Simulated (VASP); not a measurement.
# Zn2BrN in VASP: single point with PBE

Aim: the single point of Zn2BrN with PBE.

Program: VASP 6.6.1. These are calculated values, not measurements. Logs are shortened: lines on timing, memory, paths and dates and some standing lists are left out, and cuts for length are marked.

**1. Starting point**

The cell holds a slab with vacuum, 16 atoms: a = 5.885 Å, b = 5.985 Å, c = 14.718 Å, α = 90.00°, β = 90.00°, γ = 89.78°.

The cell was built by a generator and needn't be a form met in nature.

**2. Single point, PBE**

The input, INCAR:

```
  PREC = Accurate
  ENCUT = 520
  EDIFF = 1E-7
  ISMEAR = -1
  SIGMA = 0.1
  LREAL = Auto
  LASPH = True
  NELM = 100
  ALGO = Fast
  ISIF = 2
  LWAVE = False
  LCHARG = False
  GGA = PE
  NBANDS = 86
```

The input, KPOINTS:

```
Automatic mesh
0
Gamma
  3 3 1
  0.5 0 0
```

The input, POSCAR:

```
Zn2BrN
1.0
    5.8854690000      0.0000000000      0.0000000000
    0.0233220000      5.9846290000      0.0000000000
    0.0000000000      0.0000000000     14.7177080000
Br Zn N
4 8 4
Direct
    0.3669560000      0.4210330000      0.3113450000
    0.8574680000      0.6088490000      0.4384250000
    0.8805850000      0.0783380000      0.0725610000
    0.3769070000      0.8985160000      0.1850950000
    0.3384430000      0.6492230000      0.4704970000
    0.8388490000      0.3765960000      0.2803830000
    0.8527580000      0.8771690000      0.2223190000
    0.3612070000      0.1489280000      0.0377490000
    0.6695790000      0.4713970000      0.0986970000
    0.1509800000      0.5332830000      0.1387110000
    0.1547460000      0.0205140000      0.3582030000
    0.6310830000      0.0148060000      0.3971800000
    0.3693270000      0.4329130000      0.0618310000
    0.8773130000      0.5858850000      0.1946250000
    0.8761760000      0.0621630000      0.3093380000
    0.3676160000      0.9432760000      0.4431780000
```

Potentials or basis: VASP PAW PBE potentials, release 64 (Br, Zn, N).

Command:

```
$ cat potpaw_PBE.64/Br/POTCAR potpaw_PBE.64/Zn/POTCAR potpaw_PBE.64/N/POTCAR > POTCAR
$ mpirun -np 1 vasp_std > vasp.out
```

OUTCAR:

```text
PREC = Accurate
   ENCUT = 520
   EDIFF = 1E-7
   ISMEAR = -1
   LREAL = Auto
   LASPH = True
   NELM = 100
   ISIF = 2
   GGA = PE

 ion  position               nearest neighbor table
   1  0.367  0.421  0.311-   5 2.72  11 2.79   6 2.83  10 2.92
   2  0.857  0.609  0.438-   6 2.71  12 2.83   5 2.88
   3  0.881  0.078  0.073-   7 2.52   9 2.68   8 2.91
   4  0.377  0.899  0.185-   8 2.64  10 2.65   7 2.86
   5  0.338  0.649  0.470-  16 1.81   1 2.72   2 2.88  11 2.97  12 2.99
   6  0.839  0.377  0.280-  14 1.79  15 1.94   2 2.71   1 2.83   9 2.91  10 2.94  12 3.03  11 3.05

   7  0.853  0.877  0.222-  15 1.70  14 1.80   3 2.52  11 2.81   4 2.86  10 2.97  12 3.00
   8  0.361  0.149  0.038-  13 1.74   4 2.64   9 2.80   3 2.91  10 3.00
   9  0.670  0.471  0.099-  13 1.86  14 1.99   3 2.68   8 2.80   6 2.91  10 2.92
  10  0.151  0.533  0.139-  13 1.81  14 1.83   4 2.65   1 2.92   9 2.92   6 2.94   7 2.97   8 3.00

  11  0.155  0.021  0.358-  15 1.81  16 1.83   1 2.79   7 2.81  12 2.86   5 2.97   6 3.05
  12  0.631  0.015  0.397-  16 1.75  15 1.96   2 2.83  11 2.86   5 2.99   7 3.00   6 3.03
  13  0.369  0.433  0.062-   8 1.74  10 1.81   9 1.86
  14  0.877  0.586  0.195-   6 1.79   7 1.80  10 1.83   9 1.99
  15  0.876  0.062  0.309-   7 1.70  11 1.81   6 1.94  12 1.96
  16  0.368  0.943  0.443-  12 1.75   5 1.81  11 1.83

  LATTYP: Found a simple monoclinic cell.
 ALAT       =     5.8854690000
 B/A-ratio  =     2.5006856718
 C/A-ratio  =     1.0168559961
 COS(beta)  =    -0.0038969538

  Lattice vectors:

 A1 = (   5.8854690000,   0.0000000000,   0.0000000000)
 A2 = (   0.0000000000,   0.0000000000,  14.7177080000)
 A3 = (  -0.0233220000,  -5.9846290000,   0.0000000000)

Analysis of symmetry for initial positions (statically):
=====================================================================
 Subroutine PRICEL returns:
 Original cell was already a primitive cell.

 Routine SETGRP: Setting up the symmetry group for a
 simple monoclinic supercell.

 Subroutine GETGRP returns: Found  1 space group operations
 (whereof  1 operations were pure point group operations)
 out of a pool of  4 trial point group operations.

The static configuration has the point symmetry C_1 .

Analysis of symmetry for dynamics (positions and initial velocities):
=====================================================================
 Subroutine PRICEL returns:
 Original cell was already a primitive cell.

 Routine SETGRP: Setting up the symmetry group for a
 simple monoclinic supercell.

 Subroutine GETGRP returns: Found  1 space group operations
 (whereof  1 operations were pure point group operations)
 out of a pool of  4 trial point group operations.

The dynamic configuration has the point symmetry C_1 .

 Subroutine INISYM returns: Found  1 space group operations
 (whereof  1 operations are pure point group operations),
 and found     1 'primitive' translations

----------------------------------------------------------------------------------------

                                     Primitive cell

  volume of cell :     518.3922

  direct lattice vectors                    reciprocal lattice vectors
     5.885469000  0.000000000  0.000000000     0.169909994 -0.000662136  0.000000000
     0.023322000  5.984629000  0.000000000     0.000000000  0.167094736  0.000000000
     0.000000000  0.000000000 14.717708000     0.000000000  0.000000000  0.067945362

  length of vectors
     5.885469000  5.984674443 14.717708000     0.169911284  0.167094736  0.067945362

  position of ions in fractional coordinates (direct lattice)
     0.366956000  0.421033000  0.311345000
     0.857468000  0.608849000  0.438425000
     0.880585000  0.078338000  0.072561000
     0.376907000  0.898516000  0.185095000
     0.338443000  0.649223000  0.470497000
     0.838849000  0.376596000  0.280383000
[... 8 lines left out ...]
     0.876176000  0.062163000  0.309338000
     0.367616000  0.943276000  0.443178000

  ion indices of the primitive-cell ions
   primitive index   ion index
                 1           1
                 2           2
                 3           3
                 4           4
                 5           5
                 6           6
[... 8 lines left out ...]
                15          15
                16          16

----------------------------------------------------------------------------------------

 KPOINTS: Automatic mesh

Automatic generation of k-mesh.
 Grid dimensions read from file:
 generate k-points for:    3    3    1

 Generating k-lattice:

  Cartesian coordinates                     Fractional coordinates (reciprocal lattice)
     0.056636665 -0.000220712  0.000000000     0.333333333 -0.000000000  0.000000000
     0.000000000  0.055698245  0.000000000     0.000000000  0.333333333  0.000000000
     0.000000000  0.000000000  0.067945362     0.000000000  0.000000000  1.000000000

  Length of vectors
     0.056637095  0.055698245  0.067945362

  Shift w.r.t. Gamma in fractional coordinates (k-lattice)
     0.500000000  0.000000000  0.000000000

 Subroutine IBZKPT returns following result:
 ===========================================

 Found      5 irreducible k-points:

 Following reciprocal coordinates:
            Coordinates               Weight
  0.166667  0.000000  0.000000      2.000000
  0.500000  0.000000  0.000000      1.000000
  0.166667  0.333333  0.000000      2.000000
  0.500000  0.333333  0.000000      2.000000
 -0.166667  0.333333  0.000000      2.000000
   k-points           NKPTS =      5   k-points in BZ     NKDIM =      5   number of bands    NBANDS=     86
   number of dos      NEDOS =    301   number of ions     NIONS =     16
   total plane-waves  NPLWV = 258048
   dimension x,y,z NGX =    48 NGY =   48 NGZ =  112
   dimension x,y,z NGXF=    96 NGYF=   96 NGZF=  224
   ions per type =               4   8   4
   NGX,Y,Z   is equivalent  to a cutoff of  13.56, 13.33, 12.65 a.u.
   NGXF,Y,Z  is equivalent  to a cutoff of  27.12, 26.67, 25.30 a.u.
 SYSTEM =  unknown system
   PREC   = accura    normal or accurate (medium, high low for compatibility)
   ISTART =      0    job   : 0-new  1-cont  2-samecut
   ICHARG =      2    charge: 1-file 2-atom 10-const
   ISPIN  =      1    spin polarized calculation?
   LNONCOLLINEAR =      F non collinear calculations
   LSORBIT =      F    spin-orbit coupling
   LASPH  =      T    aspherical Exc in radial PAW
   ENCUT  =  520.0 eV  38.22 Ry    6.18 a.u.  10.94 11.13 27.37*2*pi/ulx,y,z
   NELM   =    100;   NELMIN=  2; NELMDL= -5     # of ELM steps
   EDIFF  = 0.1E-06   stopping-criterion for ELM
   LREAL  =      T    real-space projection
   EDIFFG = 0.1E-05   stopping-criterion for IOM
   NSW    =      0    number of steps for IOM
   IBRION =     -1    ionic relax: 0-MD 1-quasi-New 2-CG
   NFREE  =      0    steps in history (QN), initial steepest desc. (CG)
   ISIF   =      2    stress and relaxation
   ISYM   =      2    0-nonsym 1-usesym 2-fastsym
   POTIM  = 0.5000    time-step for ionic-motion
   TEBEG  =    0.0;   TEEND  =   0.0 temperature during run
   PSTRESS=    0.0 pullay stress
   NELECT =     144.0000    total number of electrons
   NUPDOWN=      -1.0000    fix difference up-down
   EMIN   =  10.00;   EMAX   =-10.00  energy-range for DOS
   EFERMI =   0.00;   METHOD = LEGACY
   ISMEAR =    -1;   SIGMA  =   0.10  broadening in eV -4-tet -1-fermi 0-gaus
   EFERMI_NEDOS =   21; number of points for ismear=-14 and -15
   IALGO  =     68    algorithm
   IMIX   =      4    mixing-type and parameters
     AMIX     =   0.40;   BMIX     =  1.00
     AMIX_MAG =   1.60;   BMIX_MAG =  1.00
  volume/ion in A,a.u.               =      32.40       218.64
  Fermi-wavevector in a.u.,A,eV,Ry     =   1.068176  2.018560 15.524248  1.141000
  Thomas-Fermi vector in A             =   2.203816
   LORBIT       =      0    0 simple, 1 ext, 2 COOP (PROOUT), +10 PAW based schemes
   GGA     = PE    functional components
   LHFCALC =     F    Hartree Fock is set to
   AEXX    =    0.0000 exact exchange contribution
   IVDW    =     0    specifies the selected vdW correction
   LEPSILON=     F    determine dielectric tensor
   LRPA    =     F    only Hartree local field effects (RPA)
 non-spin polarized calculation
 RMM-DIIS sequential band-by-band and
  energy-cutoff  :      520.00
  volume of cell :      518.39
 maximum number of plane-waves:     13978
 NGX is ok and might be reduce to    48
   NGX = 21   NGY = 23   NGZ = 55

 number of electron     144.0000012 magnetization

 Free energy of the ion-electron system (eV)
  ---------------------------------------------------
  ext. energy  EPLUGINS =         0.00000000
  ---------------------------------------------------
  free energy    TOTEN  =       -48.35839244 eV

  energy without entropy =      -48.35481140  energy(sigma->0) =      -48.35660192

 E-fermi :  -0.8257     XC(G=0):  -6.1447

 val. band max:       -1.4899619945   @ k =   0.1667   0.3333   0.0000
 cond. band min:      -0.2935955816   @ k =   0.1667   0.0000   0.0000
 fundamental gap:      1.1963664129
 Fermi energy:        -0.8256870638

 k-point     1 :       0.1667    0.0000    0.0000
  band No.  band energies     occupation
      1     -16.5876      2.00000
      2     -16.1171      2.00000
      3     -15.9108      2.00000
      4     -15.7411      2.00000
      5     -15.6069      2.00000
      6     -15.4603      2.00000
[... 76 lines left out ...]
     83       4.3204      0.00000
     84       4.4159      0.00000

 k-point     2 :       0.5000    0.0000    0.0000
  band No.  band energies     occupation
      1     -16.3057      2.00000
      2     -16.2256      2.00000
      3     -15.9473      2.00000
      4     -15.8102      2.00000
      5     -15.6145      2.00000
      6     -15.3647      2.00000
[... 76 lines left out ...]
     83       4.0590      0.00000
     84       4.2293      0.00000

 k-point     3 :       0.1667    0.3333    0.0000
  band No.  band energies     occupation
      1     -16.4305      2.00000
      2     -16.1035      2.00000
      3     -15.8990      2.00000
      4     -15.8449      2.00000
      5     -15.6436      2.00000
      6     -15.5164      2.00000
[... 76 lines left out ...]
     83       4.1976      0.00000
     84       4.3847      0.00000

 k-point     4 :       0.5000    0.3333    0.0000
  band No.  band energies     occupation
      1     -16.1947      2.00000
      2     -16.1244      2.00000
      3     -15.8946      2.00000
      4     -15.8861      2.00000
      5     -15.6253      2.00000
      6     -15.5442      2.00000
[... 76 lines left out ...]
     83       3.8527      0.00000
     84       4.0066      0.00000

 k-point     5 :      -0.1667    0.3333    0.0000
  band No.  band energies     occupation
      1     -16.4293      2.00000
      2     -16.1044      2.00000
      3     -15.8990      2.00000
      4     -15.8382      2.00000
      5     -15.6540      2.00000
      6     -15.5172      2.00000
[... 76 lines left out ...]
     83       4.1537      0.00000
     84       4.3097      0.00000
 [bands above 84 left out]

------------------------ aborting loop because EDIFF is reached ----------------------------------------

  FORCE on cell =-STRESS in cart. coord.  units (eV):
  Direction    XX          YY          ZZ          XY          YZ          ZX
  --------------------------------------------------------------------------------------
  -------------------------------------------------------------------------------------
  Total       13.7886852     23.3195086     12.6709688      0.9111986      1.8010651      0.0340249
  in kB       42.6162223     72.0728150     39.1617341      2.8162108      5.5664908      0.1051596
  external PRESSURE =      51.2835904 kB  Pullay stress =       0.0000000 kB

 VOLUME and BASIS-vectors are now :
 -----------------------------------------------------------------------------
  energy-cutoff  :      520.00
  volume of cell :      518.39
      direct lattice vectors                 reciprocal lattice vectors
     5.885469000  0.000000000  0.000000000     0.169909994 -0.000662136  0.000000000
     0.023322000  5.984629000  0.000000000     0.000000000  0.167094736  0.000000000
     0.000000000  0.000000000 14.717708000     0.000000000  0.000000000  0.067945362

 POSITION                                       TOTAL-FORCE (eV/Angst)
 -----------------------------------------------------------------------------------
      2.16953      2.51973      4.58228         0.155482     -0.151324      0.722304
      5.06080      3.64374      6.45261         0.368516     -0.669857      0.859790
      5.18448      0.46882      1.06793        -0.014872      0.118830     -1.403761
      2.23923      5.37728      2.72417         0.129206      0.377521     -0.552840
      2.00704      3.88536      6.92464        -0.401179     -0.801140     -0.841105
      4.94580      2.25379      4.12660        -0.147118     -1.535486      1.427150
[... 8 lines left out ...]
      5.15816      0.37202      4.55275        -1.482618      4.006052      3.428668
      2.18559      5.64516      6.52256        -1.104002      0.534266      1.475821
 -----------------------------------------------------------------------------------
    total drift:                                0.008101     -0.016146     -0.003814

  FREE ENERGIE OF THE ION-ELECTRON SYSTEM (eV)
  ---------------------------------------------------
  free  energy   TOTEN  =       -48.3583924448 eV

  energy  without entropy=      -48.3548113962  energy(sigma->0) =      -48.35660192
```

It took 4.8 min on 1 thread of Intel Xeon 6975P-C (Granite Rapids), shared host; peak memory 0.6 GiB.

Results:

* Free energy: -48.3584 eV
* Largest force: 5.477 eV/Å
* Band gap on the k mesh: 1.20 eV, indirect (least direct gap 1.28 eV)

Forces on the atoms (eV/Å):
```
Br   0.155 -0.151  0.722
Br   0.369 -0.670  0.860
Br  -0.015  0.119 -1.404
Br   0.129  0.378 -0.553
Zn  -0.401 -0.801 -0.841
Zn  -0.147 -1.535  1.427
Zn  -0.802 -1.504 -2.345
Zn  -0.494 -2.562  0.503
Zn   0.047  0.629  0.938
Zn   0.425 -0.050 -0.203
Zn   0.571  0.060  0.775
Zn   2.410  0.222 -1.357
N    1.114  2.091 -0.868
N   -0.774 -0.765 -2.558
N   -1.483  4.006  3.429
N   -1.104  0.534  1.476
```

Levels at points of the mesh, in eV from the valence-band top:
| k point | band 69 | band 70 | band 71 | band 72 | band 73 | band 74 | band 75 | band 76 |
| --- | --- | --- | --- | --- | --- | --- | --- | --- |
| (0.50, 0.00, 0.00) | -0.70 | -0.39 | -0.16 | -0.11 | 1.63 | 2.00 | 3.49 | 4.05 |
